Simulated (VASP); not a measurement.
```xyz
6
Lattice="-3.0115 3.0115 2.3874 3.0115 -3.0115 2.3874 3.0115 3.0115 -2.3874" Properties=species:S:1:pos:R:3 pbc="T T T"
Al     0.9523     3.9638     0.0000
Al     2.0593     0.9523     0.0000
Al     0.9523     2.0593     2.3874
Al     2.0593    -0.9523     2.3874
Cu     0.0000     0.0000     3.5812
Cu     0.0000     0.0000     1.1937
```

Level of theory: PBEsol GGA, VASP's PBE PAW potentials (set 64) (plane waves; VASP). Numerical set-up: 400 eV cut-off, 9×9×9 Γ-centred mesh, tetrahedra with Blöchl corrections, potentials Al Cu.

**Question.** Tabulate the total density of states (states/eV per cell) against energy (eV; zero at the valence-band maximum or, without a gap, the Fermi level).

**Answer.** 
(E (eV), DOS (states/eV)): (-9.97, 0.59); (-9.41, 0.78); (-8.84, 0.92); (-8.27, 0.90); (-7.70, 1.37); (-7.13, 1.51); (-6.57, 1.65); (-6.11, 2.11); (-5.54, 4.21); (-4.98, 7.23); (-4.41, 7.03); (-3.84, 6.14); (-3.27, 10.4); (-2.70, 1.58); (-2.14, 2.68); (-1.57, 2.15); (-1.00, 1.99); (-0.43, 2.76); (0.02, 1.95); (0.59, 1.63); (1.16, 1.82); (1.73, 1.65); (2.29, 2.33); (2.86, 2.05); (3.43, 1.75)
Within 2 eV below the Fermi level the largest weight inside VASP's projection spheres is Cu d, then Al p.

The compound is Al2Cu in the sg140 structure. It was relaxed first.
